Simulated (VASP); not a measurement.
# Sr2MgAl3: Ti into a neighbouring Al vacancy, part 4 of 5

Wanted: the minimum-energy path in Sr2MgAl3 for this move: Ti into a neighbouring Al vacancy. The start is a cell from a database of measured crystal structures.

VASP 6.6.1, plane waves and PAW; the level of theory is named at each step.

So far. Step 3 (Relax the host again, on a new basis): The start already met the threshold, so nothing moved. Step 4 (Relax the start): The run ended after 14 ionic steps, 0.146 eV below its first step, once the forces on the free atoms met EDIFFG = -0.05.

## (5) Relax the end

Level of this step: PBE; plane waves and PAW (Sr_sv, Al, Ti, Mg) (VASP).

The end state is relaxed in the same way, so that both ends share their errors.

Contents of INCAR:

```
SYSTEM = Sr8Mg4TiAl10
PREC = Normal
ENCUT = 280
EDIFF = 1E-05
NELM = 120
ISMEAR = 1
SIGMA = 0.15
LREAL = Auto
ALGO = Fast
GGA = PE
NBANDS = 84
LASPH = .TRUE.
LORBIT = 11
LWAVE = .FALSE.
LCHARG = .FALSE.
NCORE = 3
IBRION = 2
NSW = 60
ISIF = 2
EDIFFG = -0.05
POTIM = 0.4
MAXMIX = 40
ISYM = 0
```

Contents of POSCAR:

```
Sr8Mg4TiAl10
1.0
    6.0290786776      0.0000000000      0.0000000000
   -3.0145393388      5.2213352963      0.0000000000
    0.0000000000      0.0000000000     19.0982079942
Sr Al Ti Mg
8 10 1 4
Direct
    0.6698560043      0.3380242673      0.4656290709
    0.6654176984      0.3362147565      0.9662060605
    0.3356440435      0.6653443394      0.2143888588
    0.3321145409      0.6649589497      0.7167525802
    0.6641855633      0.3270864668      0.2828077563
    0.6709003204      0.3359371309      0.7833888786
    0.3341832251      0.6683734085      0.0345498753
    0.3367312795      0.6676491189      0.5339600474
    0.6537116212      0.8303181111      0.8726428634
    0.8258774012      0.1738522508      0.1235073480
    0.8261308364      0.1712311546      0.6259031683
    0.1745907998      0.3500148418      0.8762763958
    0.3470447698      0.1703714506      0.1234141773
    0.3530549677      0.1732995482      0.6242789219
    0.1738377892      0.8255409648      0.3758923793
    0.1738647279      0.8263268209      0.8742516788
    0.8258517507      0.6485881459      0.1256973319
    0.8284093380      0.6467080931      0.6224173187
    0.6594744351      0.8360337181      0.3739518128
   -0.0030208741      0.0022560089      0.2491195807
   -0.0023453374     -0.0013334423      0.7505571225
   -0.0008122854      0.0010644129     -0.0001848689
   -0.0034145279     -0.0012250746      0.4990047237
```

Contents of KPOINTS:

```
Automatic mesh
0
Gamma
4 4 1
0 0 0
```

The projector-augmented-wave data sets are Sr_sv, Al, Ti and Mg (PBE family, release 64).

Command:

```sh
mpirun -np 3 vasp_std
```

The log of the run:

```text
[... set-up lines as in an earlier step ...]
 entering main loop
       N       E                     dE             d eps       ncg     rms          rms(c)
DAV:   1     0.519259054699E+03    0.51926E+03   -0.36160E+04  1744   0.765E+02
DAV:   2    -0.136322205592E+02   -0.53289E+03   -0.51513E+03  1880   0.213E+02
DAV:   3    -0.660955974222E+02   -0.52463E+02   -0.51578E+02  2264   0.511E+01
DAV:   4    -0.708640654673E+02   -0.47685E+01   -0.47344E+01  2984   0.155E+01
DAV:   5    -0.711081153687E+02   -0.24405E+00   -0.24392E+00  2424   0.305E+00    0.545E+01
RMM:   6    -0.964440696011E+02   -0.25336E+02   -0.12958E+02  2217   0.231E+01    0.440E+01
RMM:   7    -0.838318639532E+02    0.12612E+02   -0.24636E+01  1860   0.946E+00    0.377E+01
RMM:   8    -0.749552511283E+02    0.88766E+01   -0.18625E+01  2107   0.661E+00    0.141E+01
RMM:   9    -0.675593639118E+02    0.73959E+01   -0.45216E+00  1910   0.511E+00    0.878E+00
RMM:  10    -0.667629058978E+02    0.79646E+00   -0.17869E+00  2211   0.180E+00    0.698E+00
RMM:  11    -0.670917383958E+02   -0.32883E+00   -0.28821E-01  2386   0.895E-01    0.766E+00
RMM:  12    -0.662542912439E+02    0.83745E+00   -0.72386E-01  2079   0.142E+00    0.539E+00
RMM:  13    -0.658745427027E+02    0.37975E+00   -0.14801E+00  2195   0.165E+00    0.236E+00
RMM:  14    -0.658389661117E+02    0.35577E-01   -0.15501E-01  2254   0.494E-01    0.193E+00
RMM:  15    -0.659438251247E+02   -0.10486E+00   -0.82407E-02  2356   0.460E-01    0.354E+00
RMM:  16    -0.659025541728E+02    0.41271E-01   -0.84919E-01  2246   0.141E+00    0.389E+00
RMM:  17    -0.658722854853E+02    0.30269E-01   -0.12078E-01  2371   0.369E-01    0.357E+00
RMM:  18    -0.657917827898E+02    0.80503E-01   -0.84762E-02  2444   0.442E-01    0.489E-01
RMM:  19    -0.657876168223E+02    0.41660E-02   -0.13226E-02  2325   0.184E-01    0.289E-01
RMM:  20    -0.657921337338E+02   -0.45169E-02   -0.85072E-03  2544   0.131E-01    0.726E-01
WARNING in EDDRMM: call to ZHEGV failed, returncode =   6  3     36
RMM:  21    -0.657939680074E+02   -0.18343E-02   -0.27518E-03  2427   0.742E-02    0.926E-01
RMM:  22    -0.657872033167E+02    0.67647E-02   -0.99452E-03  2347   0.152E-01    0.106E-01
RMM:  23    -0.657872203478E+02   -0.17031E-04   -0.15594E-03  2150   0.455E-02    0.974E-02
WARNING in EDDRMM: call to ZHEGV failed, returncode =   6  3     62
RMM:  24    -0.657871940753E+02    0.26273E-04   -0.25445E-04  2043   0.260E-02    0.583E-02
RMM:  25    -0.657871965070E+02   -0.24317E-05   -0.12871E-04  1958   0.239E-02    0.394E-02
RMM:  26    -0.657872043304E+02   -0.78234E-05   -0.45032E-05  1674   0.144E-02
   1 F= -.65787204E+02 E0= -.65782856E+02  d E =-.657872E+02
 curvature:   0.00 expect dE= 0.000E+00 dE for cont linesearch  0.000E+00
 trial: gam= 0.00000 g(F)=  0.320E-01 g(S)=  0.000E+00 ort = 0.000E+00 (trialstep = 0.100E+01)
 search vector abs. value=  0.320E-01
 bond charge predicted
       N       E                     dE             d eps       ncg     rms          rms(c)
DAV:   1    -0.658148875439E+02   -0.27691E-01   -0.84653E-01  2064   0.271E+00    0.458E-01
RMM:   2    -0.658187586018E+02   -0.38711E-02   -0.31016E-02  2025   0.570E-01    0.630E-01
RMM:   3    -0.658167675583E+02    0.19910E-02   -0.75105E-03  2255   0.270E-01    0.246E-01
RMM:   4    -0.658166305165E+02    0.13704E-03   -0.18396E-03  2809   0.109E-01    0.127E-01
RMM:   5    -0.658165971708E+02    0.33346E-04   -0.79210E-04  2677   0.699E-02    0.827E-02
WARNING in EDDRMM: call to ZHEGV failed, returncode =   8  4     33
RMM:   6    -0.658167013320E+02   -0.10416E-03   -0.30590E-04  2431   0.518E-02    0.118E-01
RMM:   7    -0.658166493936E+02    0.51938E-04   -0.17556E-04  2476   0.379E-02    0.674E-02
RMM:   8    -0.658166410565E+02    0.83371E-05   -0.10831E-04  2215   0.302E-02    0.487E-02
RMM:   9    -0.658166385247E+02    0.25318E-05   -0.78746E-05  2181   0.263E-02
   2 F= -.65816639E+02 E0= -.65812477E+02  d E =-.294342E-01
[...]
WARNING in EDDRMM: call to ZHEGV failed, returncode =   6  3     51
[... from here on, the cycles between the ionic steps are left out ...]
   3 F= -.65874371E+02 E0= -.65870699E+02  d E =-.871667E-01
[...]
WARNING in EDDRMM: call to ZHEGV failed, returncode =   6  3     37
[...]
WARNING in EDDRMM: call to ZHEGV failed, returncode =   8  4     41
[...]
WARNING in EDDRMM: call to ZHEGV failed, returncode =   6  3     37
   4 F= -.65849096E+02 E0= -.65846612E+02  d E =-.618914E-01
[...]
WARNING in EDDRMM: call to ZHEGV failed, returncode =   8  4     40
[...]
WARNING in EDDRMM: call to ZHEGV failed, returncode =   8  4     49
   5 F= -.65887142E+02 E0= -.65883893E+02  d E =-.999376E-01
[...]
WARNING in EDDRMM: call to ZHEGV failed, returncode =   6  3     35
[...]
WARNING in EDDRMM: call to ZHEGV failed, returncode =   6  3     43
[...]
WARNING in EDDRMM: call to ZHEGV failed, returncode =   6  3     57
[...]
WARNING in EDDRMM: call to ZHEGV failed, returncode =   6  3     49
   6 F= -.65898545E+02 E0= -.65895376E+02  d E =-.114035E-01
[...]
WARNING in EDDRMM: call to ZHEGV failed, returncode =   8  4     40
   7 F= -.65915518E+02 E0= -.65913013E+02  d E =-.283763E-01
[...]
WARNING in EDDRMM: call to ZHEGV failed, returncode =   8  4     61
WARNING in EDDRMM: call to ZHEGV failed, returncode =   6  3     44
   8 F= -.65915784E+02 E0= -.65913402E+02  d E =-.286423E-01
[...]
WARNING in EDDRMM: call to ZHEGV failed, returncode =   6  3     36
[...]
WARNING in EDDRMM: call to ZHEGV failed, returncode =   6  3     50
   9 F= -.65925018E+02 E0= -.65922964E+02  d E =-.923380E-02
  10 F= -.65930886E+02 E0= -.65929189E+02  d E =-.151021E-01
[...]
WARNING in EDDRMM: call to ZHEGV failed, returncode =   6  3     63
[...]
WARNING in EDDRMM: call to ZHEGV failed, returncode =   6  3     43
  11 F= -.65929445E+02 E0= -.65928280E+02  d E =-.136609E-01
  12 F= -.65932536E+02 E0= -.65931092E+02  d E =-.167519E-01
  13 F= -.65937626E+02 E0= -.65936147E+02  d E =-.508984E-02
[...]
WARNING in EDDRMM: call to ZHEGV failed, returncode =   6  3     60
  14 F= -.65938611E+02 E0= -.65936824E+02  d E =-.607446E-02
 curvature:  -9.84 expect dE=-0.112E-01 dE for cont linesearch -0.217E-03
 trial: gam= 0.79640 g(F)=  0.113E-02 g(S)=  0.000E+00 ort =-0.223E-03 (trialstep = 0.644E+01)
 search vector abs. value=  0.220E-02
 bond charge predicted
       N       E                     dE             d eps       ncg     rms          rms(c)
DAV:   1    -0.659386123906E+02   -0.11028E-04   -0.25453E+00  1696   0.437E+00    0.621E-01
RMM:   2    -0.659408705611E+02   -0.22582E-02   -0.52770E-02  1989   0.770E-01    0.374E-01
RMM:   3    -0.659417869692E+02   -0.91641E-03   -0.14653E-02  2570   0.337E-01    0.292E-01
RMM:   4    -0.659419826755E+02   -0.19571E-03   -0.25047E-03  2854   0.132E-01    0.210E-01
WARNING in EDDRMM: call to ZHEGV failed, returncode =   6  3     36
RMM:   5    -0.659420535497E+02   -0.70874E-04   -0.72298E-04  2712   0.721E-02    0.131E-01
RMM:   6    -0.659421231830E+02   -0.69633E-04   -0.48402E-04  2606   0.636E-02    0.108E-01
RMM:   7    -0.659421653422E+02   -0.42159E-04   -0.27629E-04  2471   0.474E-02    0.122E-01
WARNING in EDDRMM: call to ZHEGV failed, returncode =   6  3     54
WARNING in EDDRMM: call to ZHEGV failed, returncode =   6  3     63
RMM:   8    -0.659421874532E+02   -0.22111E-04   -0.19316E-04  2214   0.394E-02    0.120E-01
RMM:   9    -0.659421895958E+02   -0.21426E-05   -0.12709E-04  2060   0.341E-02    0.112E-01
RMM:  10    -0.659421929330E+02   -0.33372E-05   -0.10983E-04  2021   0.310E-02    0.106E-01
RMM:  11    -0.659421858976E+02    0.70355E-05   -0.80627E-05  1973   0.280E-02
  15 F= -.65942186E+02 E0= -.65940097E+02  d E =-.357533E-02
 trial-energy change:   -0.003575  1 .order   -0.004052   -0.006155   -0.001950
 step:   9.4191(harm=  9.4191)  dis= 0.04866  next Energy=   -65.943115 (dE=-0.450E-02)
 reached required accuracy - stopping structural energy minimisation
```

Wall time 12 min (3 MPI ranks of AMD EPYC 7R43, shared host); peak memory 0.53 GiB; 34 min of CPU time.

Parts of OUTCAR (step 5):

```text
   NELECT =     122.0000    total number of electrons

 E-fermi :   3.6237

 k-point     1 :       0.0000    0.0000    0.0000
  band No.  band energies     occupation
    ...
     59       3.0302      2.00000
     60       3.0819      2.00000
     61       3.2567      2.00293
     62       3.5925      1.34286
     63       3.6494      0.71463
     64       3.7680     -0.04156
     65       3.8081     -0.07091
     66       3.8213     -0.06856
     67       3.9570     -0.00730
     68       4.1774     -0.00000
    ...

  Total        0.8129078      4.2073428      5.2814262     -0.7827791      0.0075813      0.0193380
  in kB        2.1663405     11.2122644     14.0746190     -2.0860496      0.0202036      0.0515344
  external PRESSURE =       9.1510746 kB  Pullay stress =       0.0000000 kB

 POSITION                                       TOTAL-FORCE (eV/Angst)
 -----------------------------------------------------------------------------------
      2.99289      1.72601      8.95750        -0.006893      0.007603      0.031502
      3.01389      1.74567     18.40640         0.010509     -0.018165      0.007870
     -0.02468      3.46448      4.12776         0.026476      0.026439      0.000056
     -0.00388      3.47860     13.66040         0.005610     -0.011576      0.029931
      2.98807      1.72964      5.34964        -0.004612     -0.008011     -0.037770
      3.00867      1.74108     14.99889         0.032833      0.002596     -0.011779
     -0.00117      3.47959      0.64072        -0.003989     -0.016019     -0.006143
     -0.01543      3.46683     10.18203        -0.003384      0.017376     -0.016482
      1.45386      4.32686     16.70042        -0.014419      0.004593      0.002948
      4.45097      0.89157      2.31524         0.002242     -0.005687      0.034785
      4.45563      0.89063     11.98874        -0.002126     -0.003637     -0.023223
      0.01378      1.80079     16.70380        -0.027698     -0.007640     -0.005922
      1.54882      0.88718      2.32520        -0.011036     -0.001148      0.016613
      1.55232      0.88896     11.97910        -0.014412     -0.007529     -0.014273
     -1.48083      4.37165      7.15345         0.006782     -0.007140      0.003565
     -1.43994      4.33345     16.70106        -0.007717     -0.002289      0.003260
      2.99480      3.39331      2.31896        -0.007522      0.008869     -0.006389
      2.99914      3.39279     11.98891        -0.012076      0.012973      0.001766
      1.73952      4.51593      7.15366         0.013868      0.015777     -0.004348
      2.99734      5.16768      4.60105        -0.002470      0.003497      0.008754
      0.00716      0.00549     14.34313        -0.005996     -0.020131     -0.001348
     -3.01016      5.21995     19.06239         0.007514      0.006152     -0.001679
      2.99735      5.16640      9.70514         0.018517      0.003098     -0.011693
 -----------------------------------------------------------------------------------
    total drift:                               -0.027350     -0.004463      0.008408

  FREE ENERGIE OF THE ION-ELECTRON SYSTEM (eV)
  ---------------------------------------------------
  free  energy   TOTEN  =       -65.9421858976 eV

  energy  without entropy=      -65.9359193103  energy(sigma->0) =      -65.94009704

[... 6 parts as in an earlier step ...]

[... 9 further parts left out ...]
```

CONTCAR:

```
Sr8Mg4TiAl10
   1.00000000000000
     6.0290786776000003    0.0000000000000000    0.0000000000000000
    -3.0145393388000001    5.2213352963000004    0.0000000000000000
     0.0000000000000000    0.0000000000000000   19.0982079941999991
  Sr              Al              Ti              Mg
     8    10     1     4
Direct
     0.6616939427387795    0.3305684105974752    0.4690230670074692
     0.6670590862966124    0.3343334442552522    0.9637763018913758
     0.3276680840578434    0.6635228318574100    0.2161331479625692
     0.3324701840171619    0.6662271568141298    0.7152713392365390
     0.6612424076174441    0.3312641612279139    0.2801121052326962
     0.6657549994299383    0.3334555246841791    0.7853557011165343
     0.3330154486744645    0.6664175038460742    0.0335485030789959
     0.3294282664953618    0.6639741070397356    0.5331403838995925
     0.6554847929773878    0.8286882566094479    0.8744496736832282
     0.8236278055629139    0.1707560872242535    0.1212282110238502
     0.8243103241461411    0.1705752441203141    0.6277416127895625
     0.1747308123470799    0.3448906473043337    0.8746267047832383
     0.3418486921678025    0.1699149239344928    0.1217497751886388
     0.3426004792085203    0.1702558005394637    0.6272370525518375
     0.1730192141837477    0.8372674518143105    0.3745612121214443
     0.1761419899820789    0.8299501809063305    0.8744830619156192
     0.8216734386401869    0.6498939857341606    0.1214226542747317
     0.8223418940748464    0.6497934635882660    0.6277503190569221
     0.7209703687637146    0.8648989548305649    0.3745723917344828
     0.9920094094938233    0.9897229295332935    0.2409153060945050
     0.0017139870028701    0.0010521504032756    0.7510198354199845
     0.0005936388231400    0.9997340166679261    0.9981245254424277
     0.9918888208981390    0.9894782092673917    0.5081701966937497
```

Relaxation path:

```
step  energy less that of the first step (eV)  largest force (eV/Å)
   1                                   0.0000                0.2980
   2                                  -0.0294                0.2596
   3                                  -0.0872                0.2097
   4                                  -0.0619                0.2677
   5                                  -0.0999                0.2005
   6                                  -0.1113                0.1808
   7                                  -0.1283                0.1249
   8                                  -0.1286                0.1112
   9                                  -0.1378                0.0967
  10                                  -0.1437                0.0814
  11                                  -0.1422                0.1385
  12                                  -0.1453                0.0919
  13                                  -0.1504                0.0843
  14                                  -0.1514                0.0624
  15                                  -0.1550                0.0389
```

The atoms that moved most (Å):

```
atom      dx      dy      dz  length
Ti19   0.284   0.151   0.012   0.322
Mg23   0.000  -0.049   0.175   0.182
Mg20   0.008  -0.065  -0.157   0.170
Al18  -0.046   0.016   0.102   0.113
Al17  -0.029   0.007  -0.082   0.087
 Sr1  -0.027  -0.039   0.065   0.080
Al14  -0.054  -0.016   0.056   0.080
Al15  -0.040   0.061  -0.025   0.078
```

Final coordinates:

```xyz
23
Lattice="6.0291 0.0000 0.0000 -3.0145 5.2213 0.0000 0.0000 0.0000 19.0982" Properties=species:S:1:pos:R:3 pbc="T T T"
Sr    2.9929    1.7260    8.9575
Sr    3.0139    1.7457   18.4064
Sr   -0.0247    3.4645    4.1278
Sr   -0.0039    3.4786   13.6604
Sr    2.9881    1.7296    5.3496
Sr    3.0087    1.7411   14.9989
Sr   -0.0012    3.4796    0.6407
Sr   -0.0154    3.4668   10.1820
Al    1.4539    4.3269   16.7004
Al    4.4510    0.8916    2.3152
Al    4.4556    0.8906   11.9887
Al    0.0138    1.8008   16.7038
Al    1.5488    0.8872    2.3252
Al    1.5523    0.8890   11.9791
Al   -1.4808    4.3717    7.1534
Al   -1.4399    4.3334   16.7011
Al    2.9948    3.3933    2.3190
Al    2.9991    3.3928   11.9889
Ti    1.7395    4.5159    7.1537
Mg   -0.0172   -0.0537    4.6011
Mg    0.0072    0.0055   14.3431
Mg    0.0044   -0.0014   -0.0358
Mg   -0.0172   -0.0549    9.7051
```

This step gave:

```
electronic cycles       : 218
energy at zero smearing : -65.9401 eV
Fermi energy            : 3.624 eV
```

The run ended after 15 ionic steps, 0.155 eV below its first step, once the forces on the free atoms met EDIFFG = -0.05.

(Part 4 of 5 ends here.)

[Lines on the potential files, build, host, timing and source positions are cut from VASP's logs without a mark.]

[Logs are printed without paths, hosts, clocks, repeated set-up lines and the standing remarks that a program may print on its own settings, such as how far it seeks lower states.]

[Hosts, paths, dates, database ids (printed as entryN), source tags and the programs' standing remarks are cut or masked in the printed files.]

[Runs that stopped without an error message from VASP are left out.]
